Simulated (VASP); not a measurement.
# MnF2 with PBE + U: from relaxation to properties, part 6 of 13

Aim: relax MnF2 with PBE + U, compute its properties on that cell and hold them against experiment. The start is a cell from a database of measured crystal structures.

VASP 6.6.1, plane waves and PAW; the level of theory is named at each step.

So far, gap on the k-mesh (eV): step 2 (magnetic order: ferromagnetic) 2.75; step 3 (magnetic order: antiferromagnetic within the cell) 3.86; step 6 (magnetic order: antiferromagnetic, q = (1/2, 1/2, 0)) 3.53.

### Step 8. Full relaxation (PBE + U)

This step: PBE, DFT+U (Mn d 5 eV), spin-polarised from an antiferromagnetic start; plane waves and PAW (Mn_pv, F) (VASP 6.6.1).

System of this step: MnF2. Symmetry: P4_2/mnm, No. 136, tetragonal system. Conventional cell: a = 4.874 Å, b = 4.874 Å, c = 3.311 Å, α = 90.00°, β = 90.00°, γ = 90.00°. Nearest to Mn lie 6 F at 2.10 to 2.13 Å. Nearest to F lie 3 Mn at 2.10 to 2.13 Å. Farther neighbours and most contacts between anions are not listed.

The start need not lie at this functional's minimum. ISIF = 3 frees volume, shape and positions, and EDIFFG sets the threshold on forces and stress at which the search stops.

Contents of INCAR:

```
SYSTEM = MnF2
PREC = Accurate
ENCUT = 520
EDIFF = 1E-06
NELM = 100
ISMEAR = 0
SIGMA = 0.05
LREAL = .FALSE.
ALGO = Normal
GGA = PE
NBANDS = 36
ISPIN = 2
MAGMOM = 4.7 -4.7 -0.02 0.02 -0.02 0.02
LDAU = .TRUE.
LDAUTYPE = 2
LDAUL = 2 -1
LDAUU = 5 0
LDAUJ = 0 0
LDAUPRINT = 1
LASPH = .TRUE.
LMAXMIX = 4
LORBIT = 11
LWAVE = .FALSE.
LCHARG = .FALSE.
KPAR = 8
IBRION = 2
NSW = 60
ISIF = 3
EDIFFG = -0.01
```

Contents of POSCAR:

```
MnF2
1.0
    4.8738000000      0.0000000000      0.0000000000
    0.0000000000      4.8738000000      0.0000000000
    0.0000000000      0.0000000000      3.3107000000
Mn F
2 4
Direct
    0.0000000000      0.0000000000      0.0000000000
    0.5000000000      0.5000000000      0.5000000000
    0.3053000000      0.3053000000      0.0000000000
    0.1947000000      0.8053000000      0.5000000000
    0.6947000000      0.6947000000      0.0000000000
    0.8053000000      0.1947000000      0.5000000000
```

Contents of KPOINTS:

```
Automatic mesh
0
Gamma
5 5 7
0 0 0
```

The projector-augmented-wave data sets are Mn_pv and F (PBE family, release 64).

The run is started by

```
$ mpirun -np 8 vasp_std
```

What it wrote:

```text
[... set-up lines as in an earlier step ...]
 entering main loop
       N       E                     dE             d eps       ncg     rms          rms(c)
DAV:   1     0.712733866779E+03    0.71273E+03   -0.30818E+04  3512   0.170E+03
DAV:   2     0.328539963433E+02   -0.67988E+03   -0.64587E+03  3724   0.501E+02
DAV:   3    -0.359498994299E+02   -0.68804E+02   -0.68119E+02  3792   0.172E+02
DAV:   4    -0.373674276030E+02   -0.14175E+01   -0.14141E+01  3832   0.263E+01
DAV:   5    -0.373851501351E+02   -0.17723E-01   -0.17720E-01  3704   0.318E+00    0.212E+01
DAV:   6    -0.361542039886E+02    0.12309E+01   -0.20906E+01  3924   0.352E+01    0.156E+01
DAV:   7    -0.370452705604E+02   -0.89107E+00   -0.20866E+00  3788   0.151E+01    0.967E+00
DAV:   8    -0.352905175901E+02    0.17548E+01   -0.94827E-01  4364   0.118E+01    0.576E+00
DAV:   9    -0.375163849140E+02   -0.22259E+01   -0.22851E-01  3864   0.835E+00    0.102E+00
DAV:  10    -0.375162604051E+02    0.12451E-03   -0.83606E-02  3716   0.212E+00    0.420E-01
DAV:  11    -0.375184380263E+02   -0.21776E-02   -0.23920E-03  3784   0.374E-01    0.248E-01
DAV:  12    -0.375182480580E+02    0.18997E-03   -0.17597E-03  3628   0.351E-01    0.180E-01
DAV:  13    -0.375183056335E+02   -0.57575E-04   -0.41592E-04  3784   0.131E-01    0.644E-02
DAV:  14    -0.375182994922E+02    0.61413E-05   -0.36129E-05  3640   0.745E-02    0.415E-02
DAV:  15    -0.375182979267E+02    0.15655E-05   -0.36805E-05  3536   0.399E-02    0.119E-02
DAV:  16    -0.375182993282E+02   -0.14014E-05   -0.29760E-06  3360   0.189E-02    0.204E-03
DAV:  17    -0.375182995498E+02   -0.22160E-06   -0.76995E-07  1848   0.645E-03
   1 F= -.37518300E+02 E0= -.37518300E+02  d E =-.375183E+02  mag=     0.0000
 curvature:   0.00 expect dE= 0.000E+00 dE for cont linesearch  0.000E+00
 trial: gam= 0.00000 g(F)=  0.964E-03 g(S)=  0.134E+00 ort = 0.000E+00 (trialstep = 0.100E+01)
 search vector abs. value=  0.135E+00
 bond charge predicted
       N       E                     dE             d eps       ncg     rms          rms(c)
DAV:   1    -0.395840890068E+02   -0.20658E+01   -0.43122E+01  3496   0.611E+01    0.129E+01
DAV:   2    -0.376620500073E+02    0.19220E+01   -0.55927E+00  3552   0.171E+01    0.780E+00
DAV:   3    -0.376122480548E+02    0.49802E-01   -0.41767E-01  3676   0.873E+00    0.298E+00
DAV:   4    -0.375814080538E+02    0.30840E-01   -0.57159E-02  4008   0.256E+00    0.216E+00
DAV:   5    -0.375708421105E+02    0.10566E-01   -0.12189E-02  3644   0.894E-01    0.725E-01
DAV:   6    -0.375710839675E+02   -0.24186E-03   -0.65730E-04  4260   0.300E-01    0.695E-02
DAV:   7    -0.375711531468E+02   -0.69179E-04   -0.18092E-04  3684   0.994E-02    0.371E-02
DAV:   8    -0.375711710875E+02   -0.17941E-04   -0.49394E-05  3816   0.100E-01    0.214E-02
DAV:   9    -0.375711713992E+02   -0.31176E-06   -0.88027E-06  3684   0.304E-02
   2 F= -.37571171E+02 E0= -.37571171E+02  d E =-.528718E-01  mag=    -0.0000
[...]
3 F= -.37573298E+02 E0= -.37573298E+02  d E =-.549987E-01  mag=     0.0000
[...]
4 F= -.37573297E+02 E0= -.37573297E+02  d E =-.549978E-01  mag=    -0.0000
[...]
5 F= -.37573872E+02 E0= -.37573872E+02  d E =-.574987E-03  mag=    -0.0000
[...]
6 F= -.37574178E+02 E0= -.37574178E+02  d E =-.881028E-03  mag=     0.0000
[...]
7 F= -.37574051E+02 E0= -.37574051E+02  d E =-.753769E-03  mag=     0.0000
[...]
8 F= -.37574246E+02 E0= -.37574246E+02  d E =-.948685E-03  mag=     0.0000
 curvature:  -0.45 expect dE=-0.153E-04 dE for cont linesearch -0.201E-07
 trial: gam= 0.03638 g(F)=  0.253E-04 g(S)=  0.867E-05 ort =-0.566E-05 (trialstep = 0.130E+01)
 search vector abs. value=  0.345E-04
 bond charge predicted
       N       E                     dE             d eps       ncg     rms          rms(c)
DAV:   1    -0.375744377624E+02   -0.19188E-03   -0.18447E-02  3456   0.998E-01    0.123E-01
DAV:   2    -0.375742950282E+02    0.14273E-03   -0.86757E-04  3624   0.213E-01    0.706E-02
DAV:   3    -0.375742894690E+02    0.55593E-05   -0.42998E-05  3800   0.763E-02    0.300E-02
DAV:   4    -0.375742855147E+02    0.39543E-05   -0.47737E-06  3504   0.202E-02    0.194E-02
DAV:   5    -0.375742845900E+02    0.92468E-06   -0.15833E-06  2480   0.116E-02
   9 F= -.37574285E+02 E0= -.37574285E+02  d E =-.385296E-04  mag=     0.0000
 trial-energy change:   -0.000039  1 .order   -0.000035   -0.000044   -0.000027
 step:   3.3032(harm=  3.3032)  dis= 0.00124  next Energy=   -37.574302 (dE=-0.558E-04)
 reached required accuracy - stopping structural energy minimisation
```

It took 47 s on 8 MPI ranks of AMD EPYC 9R45, shared host; peak memory 2.3 GiB; 6.1 min of CPU time.

OUTCAR, selected parts (step 8):

```text
   NELECT =      54.0000    total number of electrons

atom =   1  type =  1  l = 2

 onsite density matrix

spin component  1

  0.9707  0.0000 -0.0168  0.0000  0.0000
  0.0000  0.9659  0.0000 -0.0152  0.0000
 -0.0168  0.0000  0.9608  0.0000  0.0000
  0.0000 -0.0152  0.0000  0.9659  0.0000
  0.0000  0.0000  0.0000  0.0000  0.9509

spin component  2

  0.0381  0.0000 -0.0212  0.0000 -0.0000
  0.0000  0.0314  0.0000 -0.0187  0.0000
 -0.0212  0.0000  0.0263  0.0000 -0.0000
  0.0000 -0.0187  0.0000  0.0314  0.0000
 -0.0000  0.0000 -0.0000  0.0000  0.0112

 occupancies and eigenvectors

  o =  0.0102  v =  0.0000  0.0000  0.0000  0.0000  0.0000 -0.6052 -0.0000 -0.7961  0.0000 -0.0000      0.0000  0.0000  0.0000  0.0000  0.0000  0.0000  0.0000  0.0000  0.0000  0.0000
  o =  0.0112  v =  0.0000  0.0000  0.0000  0.0000  0.0000 -0.0000  0.0000 -0.0000  0.0000  1.0000      0.0000  0.0000  0.0000  0.0000  0.0000  0.0000  0.0000  0.0000  0.0000  0.0000
  o =  0.0127  v =  0.0000  0.0000  0.0000  0.0000  0.0000  0.0000 -0.7071  0.0000 -0.7071  0.0000      0.0000  0.0000  0.0000  0.0000  0.0000  0.0000  0.0000  0.0000  0.0000  0.0000
  o =  0.0501  v =  0.0000  0.0000  0.0000  0.0000  0.0000  0.0000  0.7071  0.0000 -0.7071 -0.0000      0.0000  0.0000  0.0000  0.0000  0.0000  0.0000  0.0000  0.0000  0.0000  0.0000
  o =  0.0542  v =  0.0000  0.0000  0.0000  0.0000  0.0000 -0.7961 -0.0000  0.6052  0.0000 -0.0000      0.0000  0.0000  0.0000  0.0000  0.0000  0.0000  0.0000  0.0000  0.0000  0.0000
  o =  0.9483  v = -0.5984 -0.0000 -0.8012  0.0000  0.0000  0.0000  0.0000  0.0000  0.0000  0.0000      0.0000  0.0000  0.0000  0.0000  0.0000  0.0000  0.0000  0.0000  0.0000  0.0000
  o =  0.9508  v =  0.0000 -0.7071  0.0000 -0.7071 -0.0000  0.0000  0.0000  0.0000  0.0000  0.0000      0.0000  0.0000  0.0000  0.0000  0.0000  0.0000  0.0000  0.0000  0.0000  0.0000
  o =  0.9509  v = -0.0000  0.0000 -0.0000  0.0000 -1.0000  0.0000  0.0000  0.0000  0.0000  0.0000      0.0000  0.0000  0.0000  0.0000  0.0000  0.0000  0.0000  0.0000  0.0000  0.0000
  o =  0.9811  v =  0.0000 -0.7071  0.0000  0.7071 -0.0000  0.0000  0.0000  0.0000  0.0000  0.0000      0.0000  0.0000  0.0000  0.0000  0.0000  0.0000  0.0000  0.0000  0.0000  0.0000
  o =  0.9833  v = -0.8012 -0.0000  0.5984  0.0000  0.0000  0.0000  0.0000  0.0000  0.0000  0.0000      0.0000  0.0000  0.0000  0.0000  0.0000  0.0000  0.0000  0.0000  0.0000  0.0000

atom =   2  type =  1  l = 2

 onsite density matrix

spin component  1

  0.0381  0.0000  0.0212  0.0000 -0.0000
  0.0000  0.0314  0.0000  0.0187  0.0000
  0.0212  0.0000  0.0263  0.0000  0.0000
  0.0000  0.0187  0.0000  0.0314  0.0000
 -0.0000  0.0000  0.0000  0.0000  0.0112

spin component  2

  0.9707  0.0000  0.0168  0.0000  0.0000
  0.0000  0.9659  0.0000  0.0152  0.0000
  0.0168  0.0000  0.9608  0.0000 -0.0000
  0.0000  0.0152  0.0000  0.9659  0.0000
  0.0000  0.0000 -0.0000  0.0000  0.9509

 occupancies and eigenvectors

  o =  0.0102  v = -0.6052 -0.0000  0.7961  0.0000 -0.0000  0.0000  0.0000  0.0000  0.0000  0.0000      0.0000  0.0000  0.0000  0.0000  0.0000  0.0000  0.0000  0.0000  0.0000  0.0000
  o =  0.0112  v = -0.0000  0.0000  0.0000  0.0000  1.0000  0.0000  0.0000  0.0000  0.0000  0.0000      0.0000  0.0000  0.0000  0.0000  0.0000  0.0000  0.0000  0.0000  0.0000  0.0000
  o =  0.0127  v =  0.0000  0.7071  0.0000 -0.7071 -0.0000  0.0000  0.0000  0.0000  0.0000  0.0000      0.0000  0.0000  0.0000  0.0000  0.0000  0.0000  0.0000  0.0000  0.0000  0.0000
  o =  0.0501  v =  0.0000 -0.7071  0.0000 -0.7071  0.0000  0.0000  0.0000  0.0000  0.0000  0.0000      0.0000  0.0000  0.0000  0.0000  0.0000  0.0000  0.0000  0.0000  0.0000  0.0000
  o =  0.0542  v = -0.7961 -0.0000 -0.6052  0.0000 -0.0000  0.0000  0.0000  0.0000  0.0000  0.0000      0.0000  0.0000  0.0000  0.0000  0.0000  0.0000  0.0000  0.0000  0.0000  0.0000
  o =  0.9483  v =  0.0000  0.0000  0.0000  0.0000  0.0000 -0.5984  0.0000  0.8012  0.0000  0.0000      0.0000  0.0000  0.0000  0.0000  0.0000  0.0000  0.0000  0.0000  0.0000  0.0000
  o =  0.9508  v =  0.0000  0.0000  0.0000  0.0000  0.0000  0.0000  0.7071  0.0000 -0.7071  0.0000      0.0000  0.0000  0.0000  0.0000  0.0000  0.0000  0.0000  0.0000  0.0000  0.0000
  o =  0.9509  v =  0.0000  0.0000  0.0000  0.0000  0.0000  0.0000  0.0000  0.0000  0.0000 -1.0000      0.0000  0.0000  0.0000  0.0000  0.0000  0.0000  0.0000  0.0000  0.0000  0.0000
  o =  0.9811  v =  0.0000  0.0000  0.0000  0.0000  0.0000  0.0000 -0.7071  0.0000 -0.7071 -0.0000      0.0000  0.0000  0.0000  0.0000  0.0000  0.0000  0.0000  0.0000  0.0000  0.0000
  o =  0.9833  v =  0.0000  0.0000  0.0000  0.0000  0.0000 -0.8012  0.0000 -0.5984  0.0000 -0.0000      0.0000  0.0000  0.0000  0.0000  0.0000  0.0000  0.0000  0.0000  0.0000  0.0000

 E-fermi :   0.8909

 spin component 1
 k-point     1 :       0.0000    0.0000    0.0000
  band No.  band energies     occupation
    ...
     23      -1.2534      1.00000
     24      -1.1936      1.00000
     25      -0.8895      1.00000
     26       0.0855      1.00000
     27       0.5480      1.00000
     28       4.4422      0.00000
     29       6.8824      0.00000
     30       7.4683      0.00000
     31       7.5636      0.00000
     32       8.1645      0.00000
    ...

 k-point     2 :       0.2000    0.0000    0.0000
  band No.  band energies     occupation
    ...
     23      -1.3226      1.00000
     24      -1.1669      1.00000
     25      -0.8368      1.00000
     26       0.2026      1.00000
     27       0.5586      1.00000
     28       4.8812      0.00000
     29       6.9016      0.00000
     30       7.4647      0.00000
     31       7.5532      0.00000
     32       8.1028      0.00000
    ...

  Total       -0.0004656     -0.0004656     -0.0189069      0.0000000      0.0000000      0.0000000
  in kB       -0.0090361     -0.0090361     -0.3669704      0.0000000      0.0000000      0.0000000
  external PRESSURE =      -0.1283476 kB  Pullay stress =       0.0000000 kB

 POSITION                                       TOTAL-FORCE (eV/Angst)
 -----------------------------------------------------------------------------------
      0.00000      0.00000      0.00000        -0.000000      0.000000      0.000000
      2.48158      2.48158      1.67554        -0.000000      0.000000      0.000000
      1.51380      1.51380      3.35108        -0.004971     -0.004971     -0.000000
      0.96778      3.99538      1.67554         0.004971     -0.004971     -0.000000
      3.44935      3.44935      0.00000         0.004971      0.004971      0.000000
      3.99538      0.96778      1.67554        -0.004971      0.004971      0.000000
 -----------------------------------------------------------------------------------
    total drift:                                0.000000      0.000000     -0.000000

  FREE ENERGIE OF THE ION-ELECTRON SYSTEM (eV)
  ---------------------------------------------------
  free  energy   TOTEN  =       -37.5742845900 eV

  energy  without entropy=      -37.5742845900  energy(sigma->0) =      -37.57428459

 reached required accuracy - stopping structural energy minimisation

 magnetization (x)
# of ion       s       p       d       tot
------------------------------------------
    1        0.019   0.017   4.666   4.702
    2       -0.019  -0.017  -4.666  -4.702
    3       -0.002  -0.013   0.000  -0.015
    4        0.002   0.013   0.000   0.015
    5       -0.002  -0.013   0.000  -0.015
    6        0.002   0.013   0.000   0.015
--------------------------------------------------
tot          0.000   0.000   0.000   0.000

[... 8 parts as in an earlier step ...]

[... 12 further parts left out ...]
```

The magnetic order is the lowest of the few collinear ones that converged above; longer or canted patterns were not tried. The run keeps the 16 symmetry operations of its start, so it cannot find a distortion of lower symmetry.

Step by step:

```csv
step,energy less that of the first step (eV),largest force (eV/Å),pressure (GPa),volume (Å³)
1,0.0000,0.0707,4.80,78.64
2,-0.0529,0.0268,-0.92,83.20
3,-0.0550,0.0118,0.09,82.39
4,-0.0550,0.0134,-0.02,82.46
5,-0.0556,0.0043,-0.05,82.51
6,-0.0559,0.0047,-0.07,82.56
7,-0.0558,0.0222,-0.08,82.65
8,-0.0559,0.0115,-0.03,82.59
9,-0.0560,0.0070,-0.01,82.55
```

```csv
"conventional cell, symmetrised",before,after,change
a (Å),4.874,4.963,+1.8 %
b (Å),4.874,4.963,+1.8 %
c (Å),3.311,3.351,+1.2 %
volume (Å³/atom),13.11,13.76,+5.0 %
```

The relaxed structure:

```xyz
6
Lattice="4.9632 0.0000 0.0000 0.0000 4.9632 0.0000 0.0000 0.0000 3.3511" Properties=species:S:1:pos:R:3 pbc="T T T"
Mn    0.0000    0.0000    0.0000
Mn    2.4816    2.4816    1.6755
F     1.5138    1.5138    0.0000
F     0.9678    3.9954    1.6755
F     3.4494    3.4494    0.0000
F     3.9954    0.9678    1.6755
```

This step gave:

```
electrons                       : 54
bands                           : 36
irreducible k points            : 24
symmetry operations             : 16
free energy (TOTEN)             : -37.57 eV
Fermi energy                    : 0.8909 eV
pressure                        : -0.01283 GPa
valence top at k                : 0.2, 0.2, 0
SCF cycles over all ionic steps : 70
gap on the k-mesh               : 3.866 eV
least direct gap on the k-mesh  : 3.894 eV
```

Spin moment in the PAW sphere by atom:

```csv
atom,spin moment in the PAW sphere (μB)
Mn1,4.70
Mn2,-4.70
F3,-0.01
F4,0.01
F5,-0.01
F6,0.01
```

It ends with a largest force of 0.007 eV/Å and a pressure of -0.01 GPa.

(Part 6 of 13 ends here.)

[Lines on the potential files, build, host, timing and source positions are cut from VASP's logs without a mark.]

[Logs are printed without paths, hosts, clocks, repeated set-up lines and the standing remarks that a program may print on its own settings, such as how far it seeks lower states.]

[Hosts, paths, dates, database ids (printed as entryN), source tags and the programs' standing remarks are cut or masked in the printed files.]

[A measured line is paired with the nearest computed mode of its activity, which favours agreement.]

[In band tables of VASP the shares of atoms and orbitals are scaled to a sum of 1 inside the atoms' spheres.]
